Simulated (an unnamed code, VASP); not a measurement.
## CuSe2 in two plane-wave programs

Wanted: the spread between two codes on one cell, functional and k mesh. Of the first pair: The structure shown is the start of the unnamed-code relaxation below; VASP solves that cell, so the two are compared at the walk's first step.

Program: the unnamed code. Level of theory: plane waves, with VASP 6.6.1 beside it; PBE. Results are calculated unless marked as measured.

### Step 1. Set-up

The cell holds 3 atoms: 1 Cu and 2 Se. Cell: a = 3.556 Å, b = 3.556 Å, c = 29.782 Å, α = 90.0°, β = 90.0°, γ = 120.0°. Vacuum lies along c. The height across the vacuum is the one that the program set for its solve, not the one typed.

### Step 2. The unnamed code: relaxation, PBE

The unnamed code runs on its default PAW (the set named soft_2) files.

The two programs are compared at the cell with which this relaxation starts, whose forces are those of its first step.

Contents of input.yaml:

```yaml
crystal:
  lattice:
    - [3.556, 0.0, 0.0]
    - [-1.778, 3.0795863359, 0.0]
    - [0.0, 0.0, 18.9910230134]
  atoms:
    - { symbol: Cu, position: [0.0, 0.0, 0.5] }
    - { symbol: Se, position: [0.3333333333, 0.6666666667, 0.5787483384] }
    - { symbol: Se, position: [0.6666666667, 0.3333333333, 0.4212516616] }
  periodic: [true, true, false]
kpoints:
  mp_grid: { grid: [9, 9, 1] }
hamiltonian:
  xc: pbe
scf:
  occupations: { method: fermi_dirac, width: 0.02 }
relax:
  f_tol: 0.01
  max_steps: 80
  cell: {}
```

Run with:

```bash
$ dft run input.yaml --threads 8 --pin off --max-ram 14745MiB --backend cpu --events-out ev --progress --plain --runs-dir out
```

Numbers of over 12 decimals in the logs are rounded to 6 here.

What it wrote:

```text
Warning: crystal.periodic: the lattice vector that does not repeat stood 0.000° off the slab's normal, 18.991 Å along it as the deck builds it. The run solves the slab on a vector along the normal, 29.782 Å long, with every atom where it was (on the deck's vector they left 16.00 Å outside them, and the widest stretch free of ions among them is 1.50 Å). A fractional position that the run reports is one of the run's ce [...]
crystal.periodic: the lattice vector that does not repeat stood 0.000° off the slab's normal, 18.991 Å along it as the deck builds it. The run solves the slab on a vector along the normal, 29.782 Å long, with every atom where it was (on the deck's vector they left 16.00 Å outside them, and the widest stretch free of ions among them is 1.50 Å). A fractional position that the run reports is one of the run's cell, which [...]
Engine: dft, aarch64-unknown-linux-gnu
Pseudopotentials: kind: paw
Pseudopotential: Cu, paw, valence charge 19, recommended cutoff 420 eV (normal), Cu.paw
Pseudopotential: Se, paw, valence charge 16, recommended cutoff 420 eV (normal), Se.paw
Functional definition: PBE
  parameter kappa = 0.804
  parameter beta = 0.066725
  exchange = pbe_x(kappa = kappa, mu = beta*pi^2/3)
  correlation = pbe_c(beta = beta)
Crystal: 3 atoms, lattice volume = 326.143 Å³
Basis set: ecut = 420 eV, 6273 PW (Γ), exchange–correlation on 48×48×400 points (8 copies of the dense FFT grid, shifted against one another)
Bands: 31, of which v1, the nominal top of the filled ones, is band 26 counted from 1 (25 counted from 0)
Symmetry: 12 space group operations
Space group: P-3m1 (ITA 164), of the structure as read, at distance tolerance 6.9e-5 Å
k-points: 12 of 81
Non-local potential: Cu, projectors of the file, l = 0: 3, l = 1: 2, l = 2: 3, l = 3: 1
Non-local potential: Se, projectors of the file, l = 0: 2, l = 1: 2, l = 2: 3, l = 3: 1
PAW form: soft (Blöchl's): semilocal exchange-correlation on the pseudo side does not see the compensation charge
PAW one-centre angular grid: Cu, 590 points (default); XC on 64 Gauss nodes
PAW one-centre angular grid: Se, 590 points (default); XC on 64 Gauss nodes
Initial density: superposition of atomic densities (neutral atoms: chi_scale 0, normalization atom), corrected by the library's trained network
Initial wavefunctions: pseudopotential atomic-orbital guess
Functional: x = pbe(κ = 0.804, μ = 0.219515), c = pbe(β = 0.066725)
SCF iter   1: F=—  HF=-17562.738047 eV  |F-HF|=—  |Δ(HF+E_count)|=         —  Δρ=2.09e-3  dr2=1.52e-2  ethr=1.77e-3  ⟨swp⟩=14.4  Hψ=2359  notcnv=0
preconditioner: auto → LDOS  [metal: Δε(μ)=0.020 eV  Ē_g=9.183 eV  σ=0.020 eV  W_gap=0.24  n_scr=18 (ndim 8)  ℏωp=9.9 eV  f_vac=0.775  D(μ)=5.78/eV (n_scr^D=16)  β→1.0]
[...]
SCF iter   7: F=—  HF=-17562.839808 eV  |F-HF|=—  |Δ(HF+E_count)|=   1.65e-6  Δρ=1.23e-5  dr2=1.08e-6  ethr=3.27e-8  ⟨swp⟩=2.2  Hψ=525  notcnv=0  defer=3
SCF iter   8: F=-17562.839809 eV  HF=-17562.839809 eV  |F-HF|=3.06e-9  |Δ(HF+E_count)|=   7.64e-7  Δρ=7.31e-6  dr2=1.92e-7  ethr=5.88e-10  ⟨swp⟩=6.5  Hψ=1611  notcnv=0
SCF 3 converged in 8 iterations: F = -17562.839809 eV  dr2 = 1.92e-7
relax step   3: F+E_penalty+E_count = -17562.83980871 eV  Δ(F+E_penalty+E_count) = -8.320e-3 eV  max|allowed force component| = 4.687e-2 eV/Å  Δτ_max = 0.0153 Å  P = -0.223 N/m  Ω = 310.611 Å³  energy of the carried Pulay correction = +5.318e-4 eV  fix = [c, alpha, beta]  reactions: c -0.000 N/m  (8 SCF iters, dr2 threshold 3.00e-7 eV, accepted)
[...]
relax step   4: F+E_penalty+E_count = -17562.84139628 eV  Δ(F+E_penalty+E_count) = -1.588e-3 eV  max|allowed force component| = 1.227e-2 eV/Å  Δτ_max = 0.0191 Å  P = +0.039 N/m  Ω = 306.584 Å³  energy of the carried Pulay correction = +6.740e-4 eV  fix = [c, alpha, beta]  reactions: c +0.000 N/m  (8 SCF iters, dr2 threshold 1.37e-7 eV, accepted)
[...]
relax step   5: F+E_penalty+E_count = -17562.84144601 eV  Δ(F+E_penalty+E_count) = -4.974e-5 eV  max|allowed force component| = 5.489e-4 eV/Å  Δτ_max = 0.0032 Å  P = +0.009 N/m  Ω = 307.159 Å³  energy of the carried Pulay correction = +6.536e-4 eV  fix = [c, alpha, beta]  reactions: c +0.000 N/m  (8 SCF iters, dr2 threshold 9.42e-9 eV, accepted)
[...]
relax step   6: F+E_penalty+E_count = -17562.84069438 eV  Δ(F+E_penalty+E_count) = +7.516e-4 eV  max|allowed force component| = 4.499e-4 eV/Å  Δτ_max = 0.0000 Å  P = +0.014 N/m  Ω = 307.159 Å³  fix = [c, alpha, beta]  reactions: c +0.000 N/m  stress off target by 1.42e-2 N/m on what of the cell is left free  SCF on the basis re-selected at this cell (its energy is not comparable with the rows above)  (9 SCF iters)
basis re-selected at this cell: Δ(F+E_penalty+E_count) = +7.516e-4 eV, ΔP = +0.005 N/m vs the last step (what re-selecting the basis moved, of the pressure what is left beyond the Pulay correction that the steps carried, after the strain that the cell walked since its last selection, with what the two solves' SCF thresholds leave and, on support functions, any second-order correction that the steps lacked; it is no m [...]
SCF converged after 9 iterations
Free energy (F): -17562.840694 eV
Harris-Foulkes:  -17562.840694 eV  (|F-HF|=2.44e-10)
Internal energy: -17562.834456 eV  (E = F + TS)
E sigma→0 (E₀):  -17562.837575 eV
Entropy (-TS):   -0.006239 eV (-2.080 meV/atom)
Fermi energy:    -5.429197 eV
--- Per-component energies (eV) ---
  E_band       = -1994.558989
  E_kinetic    = 532.460396
  E_local      = -147060.854925  (includes V_loc(G=0)·N_el)
  E_nonlocal   = -803.909353
  E_hartree    = 72827.927087
  E_xc         = -296.284436
  E_vxc        = -309.655895  (∫ρ·V_xc dr)
  E_paw        = -5482.455809  (= ΣΔE_a)
  E_vpaw       = -8.452101  (= ΣTr[D̂ρ^β])
  E_aug_tail   = -0.000904  (compensation charges beyond the density's cutoff)
  E_ewald      = 62720.283488
  E_smearing   = -0.006239  (= −TS)
  E_closure    = 0.000000  (closes the sum)
  Σ components = -17562.840694   (vs F -17562.840694, Δ=0.00e0)
--- Forces (eV/Å), atoms counted from 1 ---
  atom   1  Cu     0.00000000     0.00000000     0.00000000
  atom   2  Se     0.00000000     0.00000000    -0.00044994
  atom   3  Se     0.00000000    -0.00000000     0.00044994
  max |Σ_I F_I| component: 9.25e-18 eV/Å
--- 2D stress c σ (N/m, compression-positive) ---
        0.014223      -0.000000       0.000000
       -0.000000       0.014223       0.000000
        0.000000       0.000000       0.000000
  P = ½ c Tr σ = 0.0142 N/m
--- Relaxed structure (5 steps of the walk, 5 accepted, 1 SCFs on fresh bases) ---
  F+E_penalty+E_count = -17562.84069438 eV   max|allowed force component| = 4.499e-4 eV/Å   (the final SCF, on the basis selected at the relaxed cell)
  cell:  # Å, volume = 307.1592 Å³
    - [3.450954, 0.0, 0]
    - [-1.725477, 2.988614, 0]
    - [0, 0, 29.782046]
  atoms:
    - { symbol: Cu, position: [0, 0, 0.318833] }
    - { symbol: Se, position: [0.333333, 0.666667, 0.367406] }
    - { symbol: Se, position: [0.666667, 0.333333, 0.270261] }
```

Elapsed: 6.8 s, on 8 threads of Arm Neoverse V2, shared host; peak memory 0.85 GiB.

In the SCF lines HF is the Harris–Foulkes energy and dr2 the Hartree energy of the density residual, in eV; the loop may stop once dr2 is under the threshold and the program's other checks hold. Hψ counts applications of the Hamiltonian.

### Step 3. VASP: single point, PBE, start cell, pair 1

The same cell, functional, mesh and smearing now go to VASP, with its own data sets.

Lines of VASP's logs that name or quote its potential files are left out.

Contents of INCAR:

```
SYSTEM = CuSe2
PREC = Accurate
ENCUT = 520
EDIFF = 1E-06
NELM = 120
ISMEAR = -1
SIGMA = 0.02
LREAL = .FALSE.
ALGO = Normal
GGA = PE
NBANDS = 17
LASPH = .TRUE.
LORBIT = 11
LWAVE = .FALSE.
LCHARG = .FALSE.
ISIF = 2
LDIPOL = .TRUE.
IDIPOL = 3
DIPOL = 0.5 0.5 0.319
LVHAR = .TRUE.
GGA_COMPAT = .FALSE.
NELMDL = -8
```

Contents of POSCAR:

```
CuSe2
1.0
    3.5560000000      0.0000000000      0.0000000000
   -1.7780000000      3.0795860000      0.0000000000
    0.0000000000      0.0000000000     29.7820460000
Cu Se
1 2
Direct
    0.0000000000      0.0000000000      0.3188334341
    0.3333334416      0.6666668831      0.3690486208
    0.6666667208      0.3333334416      0.2686182138
```

Contents of KPOINTS:

```
Automatic mesh
0
Gamma
9 9 1
0 0 0
```

Potentials, in the order of the species: Cu and Se (PBE family, release 64).

Run with:

```bash
$ mpirun -np 1 vasp_std
```

What it wrote:

```text
[banner, memory and clock lines left out]
running    1 mpi-ranks, on    1 nodes
 distrk:  each k-point on    1 cores,    1 groups
 distr:  one band on    1 cores,    1 groups

 POSCAR found type information on POSCAR CuSe
 POSCAR found :  2 types and       3 ions
 LDA part: xc-table for (Slater+PW92), standard interpolation
 POSCAR, INCAR and KPOINTS ok, starting setup
 FFT: planning ... GRIDC
 FFT: planning ... GRID_SOFT
 FFT: planning ... GRID
 WAVECAR not read
 entering main loop
       N       E                     dE             d eps       ncg     rms          rms(c)
DAV:   1     0.175698531480E+03    0.17570E+03   -0.71369E+03   408   0.961E+02
DAV:   2     0.121313358699E+02   -0.16357E+03   -0.15350E+03   494   0.224E+02
DAV:   3    -0.114893626315E+02   -0.23621E+02   -0.22301E+02   541   0.819E+01
DAV:   4    -0.129849133535E+02   -0.14956E+01   -0.14611E+01   567   0.298E+01
DAV:   5    -0.130199646221E+02   -0.35051E-01   -0.34998E-01   544   0.349E+00
DAV:   6    -0.130210837728E+02   -0.11192E-02   -0.11191E-02   623   0.718E-01
DAV:   7    -0.130210928769E+02   -0.91042E-05   -0.91039E-05   576   0.487E-02
DAV:   8    -0.130210930395E+02   -0.16259E-06   -0.16207E-06   519   0.769E-03    0.174E+01
DAV:   9    -0.194867091767E+02   -0.64656E+01   -0.74769E+01   464   0.287E+02    0.163E+01
DAV:  10    -0.111176279097E+02    0.83691E+01   -0.19468E+01   517   0.131E+02    0.683E+00
DAV:  11    -0.102509034735E+02    0.86672E+00   -0.65777E+00   560   0.735E+01    0.428E+00
DAV:  12    -0.101598507498E+02    0.91053E-01   -0.18432E+00   549   0.413E+01    0.156E+00
DAV:  13    -0.101310636004E+02    0.28787E-01   -0.15297E-01   544   0.112E+01    0.331E-01
DAV:  14    -0.101354843924E+02   -0.44208E-02   -0.18358E-02   636   0.311E+00    0.594E-01
[...]
DAV:  19    -0.101309666586E+02   -0.40988E-05   -0.10392E-04   451   0.651E-02    0.841E-03
DAV:  20    -0.101309792210E+02   -0.12562E-04   -0.49239E-06   484   0.581E-02    0.137E-02
DAV:  21    -0.101310161117E+02   -0.36891E-04   -0.78008E-06   424   0.144E-02    0.156E-02
DAV:  22    -0.101310224312E+02   -0.63195E-05   -0.91251E-06   567   0.111E-01    0.686E-03
DAV:  23    -0.101310292070E+02   -0.67758E-05   -0.28233E-06   408   0.308E-02    0.723E-03
DAV:  24    -0.101310359935E+02   -0.67865E-05   -0.26031E-06   462   0.211E-02    0.461E-03
DAV:  25    -0.101310381707E+02   -0.21772E-05   -0.26377E-07   394   0.102E-02    0.314E-03
DAV:  26    -0.101310390993E+02   -0.92857E-06   -0.66943E-07   427   0.289E-02
   1 F= -.10131039E+02 E0= -.10127725E+02  d E =-.662750E-02
```

[end of part 1 of 2]

[Lines on the potential files, build, host, timing and source positions are cut from VASP's logs without a mark.]

[Logs are printed without paths, hosts, clocks, repeated set-up lines and the standing remarks that a program may print on its own settings, such as how far it seeks lower states.]

[Hosts, paths, dates, database ids (printed as entryN), source tags and the programs' standing remarks are cut or masked in the printed files.]

[VASP runs that did not converge can be left out without a line of their own.]
